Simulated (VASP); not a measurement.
Output of a VASP run:

File OSZICAR:
```
       N       E                     dE             d eps       ncg     rms          rms(c)
DAV:   1     0.887844992948E+01    0.88784E+01   -0.28580E+03   256   0.728E+02
DAV:   2    -0.564085753908E+01   -0.14519E+02   -0.14099E+02   336   0.665E+01
DAV:   3    -0.600035447596E+01   -0.35950E+00   -0.35950E+00   344   0.116E+01
DAV:   4    -0.600187963270E+01   -0.15252E-02   -0.15252E-02   408   0.855E-01
DAV:   5    -0.600188776514E+01   -0.81324E-05   -0.81324E-05   360   0.438E-02    0.337E+00
DAV:   6    -0.549435902390E+01    0.50753E+00   -0.13441E+00   272   0.489E+00    0.184E+00
DAV:   7    -0.543467510658E+01    0.59684E-01   -0.41660E-01   344   0.294E+00    0.920E-01
DAV:   8    -0.543736522983E+01   -0.26901E-02   -0.10493E-02   280   0.907E-01    0.199E-01
DAV:   9    -0.543736506346E+01    0.16637E-06   -0.10157E-04   376   0.750E-02    0.127E-01
DAV:  10    -0.543742193735E+01   -0.56874E-04   -0.12818E-04   264   0.756E-02    0.305E-02
DAV:  11    -0.543741834905E+01    0.35883E-05   -0.81439E-06   312   0.142E-02    0.125E-02
DAV:  12    -0.543741791680E+01    0.43225E-06   -0.79598E-06   272   0.135E-02    0.302E-03
DAV:  13    -0.543741789759E+01    0.19207E-07   -0.78477E-07   368   0.460E-03
   1 F= -.54374179E+01 E0= -.54374141E+01  d E =-.758174E-05
```

OUTCAR:
```
------------------------ aborting loop because EDIFF is reached ----------------------------------------
  FORCE on cell =-STRESS in cart. coord.  units (eV):
  Direction    XX          YY          ZZ          XY          YZ          ZX
  --------------------------------------------------------------------------------------
  Total       -0.0144365     -0.0144365     -0.0144365     -0.0000000      0.0000000      0.0000000
  in kB       -0.3633692     -0.3633692     -0.3633692     -0.0000000      0.0000000      0.0000000
  external PRESSURE =      -0.3633692 kB  Pullay stress =       0.0000000 kB
  volume of cell :       63.65
      direct lattice vectors                 reciprocal lattice vectors
     0.000000000  3.169067563  3.169067563    -0.157775115  0.157775115  0.157775115
     3.169067563  0.000000000  3.169067563     0.157775115 -0.157775115  0.157775115
     3.169067563  3.169067563  0.000000000     0.157775115  0.157775115 -0.157775115
  FREE ENERGIE OF THE ION-ELECTRON SYSTEM (eV)
  ---------------------------------------------------
  free  energy   TOTEN  =        -5.4374178976 eV

  energy  without entropy=       -5.4374103158  energy(sigma->0) =       -5.43741411
```
(Selected blocks of OUTCAR.)

File POSCAR:
```
Mg2Si
1
    0.0000000000     3.1690675632     3.1690675632
    3.1690675632     0.0000000000     3.1690675632
    3.1690675632     3.1690675632     0.0000000000
Mg Si
2 1
Direct
  0.2500000000   0.2500000000   0.2500000000
  0.7500000000   0.7500000000   0.7500000000
  0.0000000000   0.0000000000   0.0000000000
```

Question: Write an INCAR and KPOINTS that could have produced this output.

Answer: This is not unique; one that fits is the input of the run itself, rev-vdW-DF2, plane waves, VASP's PBE PAW potentials (set 64).

**KPOINTS**
```
Automatic
0
gamma
6 6 6
0 0 0
```

INCAR:
```
AGGAC = 0.0
ALGO = Normal
EDIFF = 1E-7
ENCUT = 520
GGA = MK
ISIF = 2
ISMEAR = 0
LASPH = .TRUE.
LCHARG = .FALSE.
LREAL = .FALSE.
LUSE_VDW = .TRUE.
LWAVE = .FALSE.
NELM = 100
PARAM1 = 0.1234568
PARAM2 = 0.7114
PREC = Accurate
SIGMA = 0.05
SYSTEM = Mg2Si
ZAB_VDW = -1.8867
```

POTCAR, in this order: Mg Si (PBE.64 set). Program: vasp_std.

The compound is Mg2Si in the antifluorite structure. It was relaxed first.
